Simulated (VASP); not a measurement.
# TaB2Mo2 (Pmmm) in VASP: a series of runs

Runs on TaB2Mo2. Level: PBE. Tasks: single point.

All numbers are computed with VASP 6.6.1; they aren't measurements. Logs are shortened: lines on timing, memory, paths and dates and some standing lists are left out, and cuts for length are marked.

### 1 The cell of the first run

The structure is orthorhombic, space group Pmmm (No. 47). Conventional cell: a = 3.016 Å, b = 4.389 Å, c = 5.215 Å, α = 90.00°, β = 90.00°, γ = 90.00°. Within 3.1 Å of Ta (site symmetry mmm) lie 4 B at 2.34 Å and 8 Mo at 2.94 Å and 2 Ta at 3.02 Å. Within 2.4 Å of B (site symmetry mm2) lie 1 B at 1.64 Å and 2 Mo at 2.26 Å and 2 Ta at 2.34 Å. Within 3.1 Å of Mo (site symmetry mm2) lie 4 B at 2.26 to 3.09 Å and 4 Mo at 2.51 to 3.02 Å and 4 Ta at 2.94 Å.

### 2 Single point, PBE

The input, INCAR:

```
SYSTEM = TaB2Mo2
PREC     = Accurate       ! precision mode
ENCUT    = 500            ! plane-wave cutoff, eV
EDIFF    = 1E-6           ! SCF threshold, eV
ISMEAR   = 0              ! smearing method
SIGMA    = 0.2            ! smearing width, eV
LREAL    = .FALSE.        ! projectors in reciprocal space
LASPH    = .TRUE.         ! aspherical terms in the spheres
NELM     = 120            ! most SCF steps
ALGO     = Normal         ! electronic algorithm
ISIF     = 2              ! what is computed and relaxed
LWAVE    = .FALSE.        ! write WAVECAR
LCHARG   = .FALSE.        ! write CHGCAR
GGA      = PE             ! functional
NBANDS   = 56             ! bands
GGA_COMPAT= .FALSE.
```

The input, KPOINTS:

```
regular mesh
0
G
  8 6 2
  0 0 0
```

The input, POSCAR:

```
TaB2Mo2
1.0
    3.0159104330      0.0000000000      0.0000000000
    0.0000000000      4.3893806154      0.0000000000
    0.0000000000      0.0000000000     10.4303853529
Ta B Mo
2 4 4
Direct
    1.0000000000      0.0000000000      0.0000000000
    1.0000000000      0.0000000000      0.5000000000
    0.5000000000      0.0000000000      0.1711593310
    0.5000000000      0.0000000000      0.6711593310
    0.5000000000      0.0000000000      0.3288406690
    0.5000000000      0.0000000000      0.8288406690
    0.5000000000      0.5000000000      0.3797576845
    0.5000000000      0.5000000000      0.8797576845
    0.5000000000      0.5000000000      0.1202423155
    0.5000000000      0.5000000000      0.6202423155
```

Potentials or basis: VASP PAW PBE potentials, release 64 (Ta_pv, B, Mo_sv).

The run is started by

```sh
cat potpaw_PBE.64/Ta_pv/POTCAR potpaw_PBE.64/B/POTCAR potpaw_PBE.64/Mo_sv/POTCAR > POTCAR
mpirun -np 1 vasp_std > vasp.out
```

OUTCAR:

```text
SYSTEM = TaB2Mo2
   PREC = Accurate
   ENCUT = 500
   EDIFF = 1E-6
   ISMEAR = 0
   LREAL = .FALSE.
   LASPH = .TRUE.
   NELM = 120
   ISIF = 2
   GGA = PE

 ion  position               nearest neighbor table
   1  0.000  0.000  0.000-   3 2.34   6 2.34   3 2.34   6 2.34   8 2.94   9 2.94   8 2.94   9 2.94
                             8 2.94   9 2.94   8 2.94   9 2.94
   2  0.000  0.000  0.500-   4 2.34   5 2.34   4 2.34   5 2.34   7 2.94  10 2.94   7 2.94  10 2.94
                             7 2.94  10 2.94   7 2.94  10 2.94
   3  0.500  0.000  0.171-   5 1.64   9 2.26   9 2.26   1 2.34   1 2.34
   4  0.500  0.000  0.671-   6 1.64  10 2.26  10 2.26   2 2.34   2 2.34
   5  0.500  0.000  0.329-   3 1.64   7 2.26   7 2.26   2 2.34   2 2.34
   6  0.500  0.000  0.829-   4 1.64   8 2.26   8 2.26   1 2.34   1 2.34
   7  0.500  0.500  0.380-   5 2.26   5 2.26  10 2.51   9 2.71   2 2.94   2 2.94   2 2.94   2 2.94

   8  0.500  0.500  0.880-   6 2.26   6 2.26   9 2.51  10 2.71   1 2.94   1 2.94   1 2.94   1 2.94

   9  0.500  0.500  0.120-   3 2.26   3 2.26   8 2.51   7 2.71   1 2.94   1 2.94   1 2.94   1 2.94

  10  0.500  0.500  0.620-   4 2.26   4 2.26   7 2.51   8 2.71   2 2.94   2 2.94   2 2.94   2 2.94

  LATTYP: Found a simple orthorhombic cell.
 ALAT       =     3.0159104330
 B/A-ratio  =     1.4554081472
 C/A-ratio  =     3.4584532879

  Lattice vectors:

 A1 = (   3.0159104330,   0.0000000000,   0.0000000000)
 A2 = (   0.0000000000,   4.3893806154,   0.0000000000)
 A3 = (   0.0000000000,   0.0000000000,  10.4303853529)

Analysis of symmetry for initial positions (statically):
=====================================================================
 Subroutine PRICEL returns following result:

  LATTYP: Found a simple orthorhombic cell.
 ALAT       =     3.0159104330
 B/A-ratio  =     1.4554081472
 C/A-ratio  =     1.7292266439

  Lattice vectors:

 A1 = (   3.0159104330,   0.0000000000,   0.0000000000)
 A2 = (   0.0000000000,   4.3893806154,   0.0000000000)
 A3 = (   0.0000000000,   0.0000000000,   5.2151926765)

   2 primitive cells build up your supercell.

 Routine SETGRP: Setting up the symmetry group for a
 simple orthorhombic supercell.

 Subroutine GETGRP returns: Found  8 space group operations
 (whereof  8 operations were pure point group operations)
 out of a pool of  8 trial point group operations.

The static configuration has the point symmetry D_2h.

Analysis of symmetry for dynamics (positions and initial velocities):
=====================================================================
 Subroutine PRICEL returns following result:

  LATTYP: Found a simple orthorhombic cell.
 ALAT       =     3.0159104330
 B/A-ratio  =     1.4554081472
 C/A-ratio  =     1.7292266439

  Lattice vectors:

 A1 = (   3.0159104330,   0.0000000000,   0.0000000000)
 A2 = (   0.0000000000,   4.3893806154,   0.0000000000)
 A3 = (   0.0000000000,   0.0000000000,   5.2151926765)

   2 primitive cells build up your supercell.

 Routine SETGRP: Setting up the symmetry group for a
 simple orthorhombic supercell.

 Subroutine GETGRP returns: Found  8 space group operations
 (whereof  8 operations were pure point group operations)
 out of a pool of  8 trial point group operations.

The dynamic configuration has the point symmetry D_2h.

 Subroutine INISYM returns: Found  8 space group operations
 (whereof  8 operations are pure point group operations),
 and found     2 'primitive' translations

----------------------------------------------------------------------------------------

                                     Primitive cell

  volume of cell :      69.0386

  direct lattice vectors                    reciprocal lattice vectors
     3.015910433  0.000000000  0.000000000     0.331574834  0.000000000  0.000000000
     0.000000000  4.389380615  0.000000000     0.000000000  0.227822576  0.000000000
     0.000000000  0.000000000  5.215192676     0.000000000  0.000000000  0.191747470

  length of vectors
     3.015910433  4.389380615  5.215192676     0.331574834  0.227822576  0.191747470

  position of ions in fractional coordinates (direct lattice)
     0.000000000  0.000000000  0.000000000
     0.500000000  0.000000000  0.342318662
     0.500000000  0.000000000  0.657681338
     0.500000000  0.500000000  0.759515369
     0.500000000  0.500000000  0.240484631

  ion indices of the primitive-cell ions
   primitive index   ion index
                 1           1
                 2           3
                 3           6
                 4           8
                 5           9

----------------------------------------------------------------------------------------

 KPOINTS: regular mesh

Automatic generation of k-mesh.
 Grid dimensions read from file:
 generate k-points for:    8    6    2

 Generating k-lattice:

  Cartesian coordinates                     Fractional coordinates (reciprocal lattice)
     0.041446854  0.000000000  0.000000000     0.125000000  0.000000000  0.000000000
     0.000000000  0.037970429  0.000000000     0.000000000  0.166666667  0.000000000
     0.000000000  0.000000000  0.047936867     0.000000000  0.000000000  0.500000000

  Length of vectors
     0.041446854  0.037970429  0.047936867

  Shift w.r.t. Gamma in fractional coordinates (k-lattice)
     0.000000000  0.000000000  0.000000000

 Subroutine IBZKPT returns following result:
 ===========================================

 Found     40 irreducible k-points:

 Following reciprocal coordinates:
            Coordinates               Weight
  0.000000  0.000000  0.000000      1.000000
  0.125000  0.000000  0.000000      2.000000
  0.250000  0.000000  0.000000      2.000000
  0.375000  0.000000  0.000000      2.000000
  0.500000  0.000000  0.000000      1.000000
  0.000000  0.166667  0.000000      2.000000
[... 16 lines left out ...]
  0.250000  0.000000  0.500000      2.000000
  0.375000  0.000000  0.500000      2.000000
 [... further k-points ...]
   k-points           NKPTS =     40   k-points in BZ     NKDIM =     40   number of bands    NBANDS=     56
   number of dos      NEDOS =    301   number of ions     NIONS =     10
   total plane-waves  NPLWV =  61440
   dimension x,y,z NGX =    24 NGY =   32 NGZ =   80
   dimension x,y,z NGXF=    48 NGYF=   64 NGZF=  160
   ions per type =               2   4   4
   NGX,Y,Z   is equivalent  to a cutoff of  13.23, 12.12, 12.75 a.u.
   NGXF,Y,Z  is equivalent  to a cutoff of  26.46, 24.24, 25.50 a.u.
 SYSTEM =  TaB2Mo2
   PREC   = accura    normal or accurate (medium, high low for compatibility)
   ISTART =      0    job   : 0-new  1-cont  2-samecut
   ICHARG =      2    charge: 1-file 2-atom 10-const
   ISPIN  =      1    spin polarized calculation?
   LNONCOLLINEAR =      F non collinear calculations
   LSORBIT =      F    spin-orbit coupling
   LASPH  =      T    aspherical Exc in radial PAW
   ENCUT  =  500.0 eV  36.75 Ry    6.06 a.u.   5.50  8.00 19.02*2*pi/ulx,y,z
   NELM   =    120;   NELMIN=  2; NELMDL= -5     # of ELM steps
   EDIFF  = 0.1E-05   stopping-criterion for ELM
   LREAL  =      F    real-space projection
   EDIFFG = 0.1E-04   stopping-criterion for IOM
   NSW    =      0    number of steps for IOM
   IBRION =     -1    ionic relax: 0-MD 1-quasi-New 2-CG
   NFREE  =      0    steps in history (QN), initial steepest desc. (CG)
   ISIF   =      2    stress and relaxation
   ISYM   =      2    0-nonsym 1-usesym 2-fastsym
   POTIM  = 0.5000    time-step for ionic-motion
   TEBEG  =    0.0;   TEEND  =   0.0 temperature during run
   PSTRESS=    0.0 pullay stress
   NELECT =      90.0000    total number of electrons
   NUPDOWN=      -1.0000    fix difference up-down
   EMIN   =  10.00;   EMAX   =-10.00  energy-range for DOS
   EFERMI =   0.00;   METHOD = LEGACY
   ISMEAR =     0;   SIGMA  =   0.20  broadening in eV -4-tet -1-fermi 0-gaus
   EFERMI_NEDOS =   21; number of points for ismear=-14 and -15
   IALGO  =     38    algorithm
   IMIX   =      4    mixing-type and parameters
     AMIX     =   0.40;   BMIX     =  1.00
     AMIX_MAG =   1.60;   BMIX_MAG =  1.00
  volume/ion in A,a.u.               =      13.81        93.18
  Fermi-wavevector in a.u.,A,eV,Ry     =   1.419433  2.682340 27.412894  2.014791
  Thomas-Fermi vector in A             =   2.540454
   LORBIT       =      0    0 simple, 1 ext, 2 COOP (PROOUT), +10 PAW based schemes
   GGA     = PE    functional components
   LHFCALC =     F    Hartree Fock is set to
   AEXX    =    0.0000 exact exchange contribution
   IVDW    =     0    specifies the selected vdW correction
   LEPSILON=     F    determine dielectric tensor
   LRPA    =     F    only Hartree local field effects (RPA)
 non-spin polarized calculation
 Gauss-broadening in eV      SIGMA  =   0.20
  energy-cutoff  :      500.00
  volume of cell :      138.08
 maximum number of plane-waves:      3538
 NGX is ok and might be reduce to    24
   NGX = 11   NGY = 17   NGZ = 39

 number of electron      90.0000000 magnetization

 Free energy of the ion-electron system (eV)
  ---------------------------------------------------
  ext. energy  EPLUGINS =         0.00000000
  ---------------------------------------------------
  free energy    TOTEN  =       -90.26958442 eV

  energy without entropy =      -90.11498292  energy(sigma->0) =      -90.19228367

 E-fermi :   7.8681     XC(G=0): -12.3087

 val. band max:        7.8289320392   @ k =   0.3750   0.0000   0.0000
 cond. band min:       7.8753196228   @ k =   0.2500   0.3333   0.0000
 fundamental gap:      0.0463875835
 Fermi energy:         7.8680976635

 k-point     1 :       0.0000    0.0000    0.0000
  band No.  band energies     occupation
      1     -52.8055      2.00000
      2     -52.7437      2.00000
      3     -52.6656      2.00000
      4     -52.6018      2.00000
      5     -27.6610      2.00000
      6     -27.1754      2.00000
[... 48 lines left out ...]
     55       9.6294      0.00000
     56       9.7495      0.00000

 k-point     2 :       0.1250    0.0000    0.0000
  band No.  band energies     occupation
      1     -52.8005      2.00000
      2     -52.7388      2.00000
      3     -52.6607      2.00000
      4     -52.5970      2.00000
      5     -27.6562      2.00000
      6     -27.1732      2.00000
[... 1291 lines left out ...]
  band No.  band energies     occupation
      1     -52.7520      2.00000
      2     -52.7520      2.00000
      3     -52.5989      2.00000
      4     -52.5989      2.00000
      5     -27.4631      2.00000
      6     -27.4631      2.00000
[... 48 lines left out ...]
     55      11.1203      0.00000
     56      11.1203      0.00000

 [... further k-points ...]
[... 5 lines left out ...]
  --------------------------------------------------------------------------------------
  -------------------------------------------------------------------------------------
  Total       -0.1713491      0.4976813      1.2834874      0.0000000      0.0000000      0.0000000
  in kB       -1.9882473      5.7748383     14.8929306      0.0000000      0.0000000      0.0000000
  external PRESSURE =       6.2265072 kB  Pullay stress =       0.0000000 kB

 VOLUME and BASIS-vectors are now :
 -----------------------------------------------------------------------------
  energy-cutoff  :      500.00
  volume of cell :      138.08
      direct lattice vectors                 reciprocal lattice vectors
     3.015910433  0.000000000  0.000000000     0.331574834  0.000000000  0.000000000
     0.000000000  4.389380615  0.000000000     0.000000000  0.227822576  0.000000000
     0.000000000  0.000000000 10.430385353     0.000000000  0.000000000  0.095873735

 POSITION                                       TOTAL-FORCE (eV/Angst)
 -----------------------------------------------------------------------------------
      0.00000      0.00000      0.00000         0.000000     -0.000000      0.000000
      0.00000      0.00000      5.21519         0.000000     -0.000000      0.000000
      1.50796      0.00000      1.78526         0.000000     -0.000000     -0.037296
      1.50796      0.00000      7.00045         0.000000     -0.000000     -0.037296
      1.50796      0.00000      3.42993         0.000000     -0.000000      0.037296
      1.50796      0.00000      8.64513         0.000000     -0.000000      0.037296
      1.50796      2.19469      3.96102         0.000000     -0.000000      0.040233
      1.50796      2.19469      9.17621         0.000000     -0.000000      0.040233
      1.50796      2.19469      1.25417        -0.000000      0.000000     -0.040233
      1.50796      2.19469      6.46937        -0.000000      0.000000     -0.040233
 -----------------------------------------------------------------------------------
    total drift:                                0.000000     -0.000000      0.000000

  FREE ENERGIE OF THE ION-ELECTRON SYSTEM (eV)
  ---------------------------------------------------
  free  energy   TOTEN  =       -90.2695844179 eV

  energy  without entropy=      -90.1149829238  energy(sigma->0) =      -90.19228367
```

Wall time 6.1 min (1 thread of Oxide Virtual Turin-like, shared host); peak memory 0.35 GiB.

Results:

* Free energy: -90.2696 eV
* Pressure: 0.6 GPa
* Largest force: 0.040 eV/Å
* Band gap on the k mesh: zero (bands 45 and 46 overlap by 1.79 eV)

Forces in eV/Å, atoms in the order of the input:
```
Ta   0.000  0.000  0.000
Ta   0.000  0.000  0.000
B    0.000  0.000 -0.037
B    0.000  0.000 -0.037
B    0.000  0.000  0.037
B    0.000  0.000  0.037
Mo   0.000  0.000  0.040
Mo   0.000  0.000  0.040
Mo   0.000  0.000 -0.040
Mo   0.000  0.000 -0.040
```

Stress tensor (GPa, compression positive):
```
-0.20  0.00  0.00
 0.00  0.58  0.00
 0.00  0.00  1.49
```

Levels at points of the mesh, in eV from the Fermi level:
```csv
k point,band 40,band 41,band 42,band 43,band 44,band 45,band 46,band 47,band 48,band 49
"(0.00, 0.00, 0.00)",-0.53,-0.37,-0.32,-0.20,-0.19,0.26,0.68,0.69,0.70,0.76
"(0.50, 0.00, 0.00)",-1.98,-1.86,-1.42,-0.28,-0.08,0.93,0.93,0.96,1.42,1.88
"(0.00, 0.50, 0.00)",-1.09,-0.88,-0.87,-0.87,-0.69,-0.34,-0.32,-0.07,0.36,0.54
"(0.50, 0.50, 0.00)",-1.47,-0.86,-0.85,-0.66,0.01,0.16,0.24,0.38,0.57,0.85
"(0.00, 0.00, 0.50)",-0.29,-0.26,-0.26,-0.11,-0.11,0.23,0.23,0.62,0.62,0.93
"(0.50, 0.00, 0.50)",-1.84,-1.62,-1.62,-0.64,-0.64,0.52,0.52,1.64,1.64,2.76
"(0.00, 0.50, 0.50)",-1.23,-0.98,-0.98,-0.57,-0.57,-0.13,-0.13,0.25,0.25,1.06
"(0.50, 0.50, 0.50)",-2.13,-0.42,-0.42,-0.33,-0.33,-0.07,-0.07,0.31,0.31,0.98
```

Caveat: spin-orbit coupling is left out, which moves the levels of the heavy elements.

### 3 Single point, PBE, collinear spin

The input, INCAR:

```
PREC = Accurate ; ENCUT = 500
EDIFF = 1E-6 ; ISMEAR = 0
SIGMA = 0.1 ; LREAL = F
LASPH = T ; NELM = 200
ALGO = Normal ; ISIF = 2
LWAVE = F ; LCHARG = F
ISPIN = 2 ; MAGMOM = 0 0 0 1 1
LORBIT = 11 ; LMAXMIX = 4
GGA = PE ; NBANDS = 34
GGA_COMPAT = F
```

The input, KPOINTS:

```
regular mesh
0
Gamma
  6 4 4
```

The input, POSCAR:

```
TaB2Mo2
1.0
    3.0204073261      0.0000000000      0.0000000000
    0.0000000000      4.3910254075      0.0000000000
    0.0000000000      0.0000000000      5.2290925985
Ta B Mo
1 2 2
Direct
    0.0000000000      0.0000000000      0.0000000000
    0.5000000000      0.0000000000      0.3415169959
    0.5000000000      0.0000000000      0.6584830041
    0.5000000000      0.5000000000      0.7636675376
    0.5000000000      0.5000000000      0.2363324624
```

Potentials or basis: VASP PAW PBE potentials, release 64 (Ta_pv, B, Mo_sv).

The run is started by

```sh
cat potpaw_PBE.64/Ta_pv/POTCAR potpaw_PBE.64/B/POTCAR potpaw_PBE.64/Mo_sv/POTCAR > POTCAR
mpirun -np 1 vasp_std > vasp.out
```

It took 3.4 min on 1 thread of Oxide Virtual Turin-like, shared host; peak memory 0.25 GiB.

It converged, with:

```
Free energy                                           : -45.1231 eV
Pressure                                              : 0.3 GPa
Largest force                                         : 0.010 eV/Å
Net moment                                            : 0.00 μB per cell
Valence electrons inside the program's atomic spheres : Ta 8.94; B 1.88; Mo 12.52
```

Forces on the atoms (eV/Å):
```
Ta   0.000  0.000  0.000
B    0.000  0.000  0.010
B    0.000  0.000 -0.010
Mo   0.000  0.000 -0.006
Mo   0.000  0.000  0.006
```

Stress tensor (GPa, compression positive):
```
0.15 0.00 0.00
0.00 0.28 0.00
0.00 0.00 0.44
```

Levels at points of the mesh, in eV from the Fermi level:
Spin up:
```
           k point  band 19  band 20  band 21  band 22  band 23  band 24  band 25  band 26
(0.00, 0.00, 0.00)    -0.63    -0.60    -0.55    -0.42     0.66     0.70     1.12     1.54
(0.50, 0.00, 0.00)    -2.13    -1.96    -1.83     0.90     0.96     1.81     2.25     3.14
(0.00, 0.50, 0.00)    -1.37    -1.25    -0.92    -0.71    -0.30     0.37     1.83     2.14
(0.50, 0.50, 0.00)    -1.82    -1.44    -0.92     0.41     0.60     0.78     0.88     1.97
(0.00, 0.00, 0.50)    -1.50    -0.31    -0.28    -0.07     0.22     0.55     0.84     1.27
(0.50, 0.00, 0.50)    -2.12    -2.06    -1.45    -0.35     0.08     1.10     1.29     3.08
(0.00, 0.50, 0.50)    -1.48    -1.00    -0.89    -0.82    -0.35    -0.19     0.51     1.66
(0.50, 0.50, 0.50)    -2.39    -1.45    -1.01    -0.69    -0.04     0.28     0.30     1.78
```
Spin down:
```tsv
k point	band 20	band 21	band 22	band 23	band 24	band 25
(0.00, 0.00, 0.00)	-0.60	-0.55	-0.42	0.66	0.70	1.12
(0.50, 0.00, 0.00)	-1.96	-1.83	0.90	0.96	1.81	2.25
(0.00, 0.50, 0.00)	-1.25	-0.92	-0.71	-0.30	0.37	1.83
(0.50, 0.50, 0.00)	-1.44	-0.92	0.41	0.60	0.78	0.88
(0.00, 0.00, 0.50)	-0.31	-0.28	-0.07	0.22	0.55	0.84
(0.50, 0.00, 0.50)	-2.06	-1.45	-0.35	0.08	1.10	1.29
(0.00, 0.50, 0.50)	-1.00	-0.89	-0.82	-0.35	-0.19	0.51
(0.50, 0.50, 0.50)	-1.45	-1.01	-0.69	-0.04	0.28	0.30
```

Caveat: spin-orbit coupling is left out, which moves the levels of the heavy elements.

The gap in the log of VASP goes by the Fermi energy; the results here count the filled bands.